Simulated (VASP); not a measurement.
Given:

```yaml
crystal:
  lattice:
    - [4.18332, 0.00000, 0.00000]
    - [0.00000, 4.18332, 0.00000]
    - [0.00000, 0.00000, 2.67344]
  atoms:
    - { symbol: Si, position: [0.00000, 0.00000, 0.00000] }
    - { symbol: Si, position: [0.50000, 0.50000, 0.50000] }
    - { symbol: O, position: [0.30602, 0.30602, 0.00000] }
    - { symbol: O, position: [0.80602, 0.19398, 0.50000] }
    - { symbol: O, position: [0.19398, 0.80602, 0.50000] }
    - { symbol: O, position: [0.69398, 0.69398, 0.00000] }
```

Computed with r2SCAN meta-GGA, VASP's PBE PAW potentials (set 64) (plane waves; VASP). Run with 600 eV cut-off, 8×8×12 Γ-centred mesh, Gaussian smearing of 0.050 eV, potentials Si O.

Each row applies one change to this cell, which was relaxed at other settings and keeps the small stress of the first row; at a fixed cut-off the stress holds a Pulay part, so it need not integrate to ΔE exactly. Stress is in GPa, positive when the cell is compressed; gaps are those on the k-mesh, and 0.00 means metallic.

```csv
change,ΔE (meV/atom),σxx,σyy,σzz,"largest shear component, with its sign (GPa)",largest force (eV/Å),gap (eV)
none,0.0,-0.39,-0.39,-0.59,0.00,0.013,6.48
isotropic strain of +0.5 % with the ions relaxed,1.6,-4.55,-4.55,-6.20,0.00,0.000,6.22
isotropic strain of -0.5 % with the ions relaxed,1.9,3.99,3.99,5.32,0.00,0.001,6.74
isotropic strain of +1.0 % with the ions relaxed,6.5,-8.32,-8.32,-11.50,0.00,0.000,5.97
isotropic strain of -1.0 % with the ions relaxed,7.5,8.80,8.80,11.58,0.00,0.002,7.01
isotropic strain of +1.5 % with the ions relaxed,14.5,-11.77,-11.77,-16.52,0.00,0.000,5.73
isotropic strain of -1.5 % with the ions relaxed,(withheld),(withheld),(withheld),(withheld),(withheld),(withheld),(withheld)
isotropic strain of +2.0 % with the ions relaxed,25.5,-14.93,-14.93,-21.28,0.00,0.000,5.49
isotropic strain of -2.0 % with the ions relaxed,30.5,19.62,19.62,25.18,0.00,0.001,7.57
isotropic strain of +2.5 % with the ions relaxed,39.4,-17.80,-17.80,-25.78,0.00,0.000,5.26
isotropic strain of -2.5 % with the ions relaxed,48.3,25.66,25.66,32.56,0.00,0.001,7.86
isotropic strain of +3.0 % with the ions relaxed,56.0,-20.41,-20.41,-30.04,0.00,0.000,5.03
isotropic strain of -3.0 % with the ions relaxed,(withheld),(withheld),(withheld),(withheld),(withheld),(withheld),(withheld)
```

Problem. Complete the blanks.

Solution. 
- isotropic strain of -1.5 % with the ions relaxed, ΔE (meV/atom): 17.0
- isotropic strain of -1.5 % with the ions relaxed, σxx: 14.01
- isotropic strain of -1.5 % with the ions relaxed, σyy: 14.01
- isotropic strain of -1.5 % with the ions relaxed, σzz: 18.19
- isotropic strain of -1.5 % with the ions relaxed, largest shear component, with its sign (GPa): 0.00
- isotropic strain of -1.5 % with the ions relaxed, largest force (eV/Å): 0.001
- isotropic strain of -1.5 % with the ions relaxed, gap (eV): 7.29
- isotropic strain of -3.0 % with the ions relaxed, ΔE (meV/atom): 70.6
- isotropic strain of -3.0 % with the ions relaxed, σxx: 32.15
- isotropic strain of -3.0 % with the ions relaxed, σyy: 32.15
- isotropic strain of -3.0 % with the ions relaxed, σzz: 40.36
- isotropic strain of -3.0 % with the ions relaxed, largest shear component, with its sign (GPa): 0.00
- isotropic strain of -3.0 % with the ions relaxed, largest force (eV/Å): 0.001
- isotropic strain of -3.0 % with the ions relaxed, gap (eV): 8.00

Failed runs are left out, and for metals the shear rows, which the mesh's noise covers.

The compound is SiO2 in the rutile structure, stishovite, a high-pressure form.
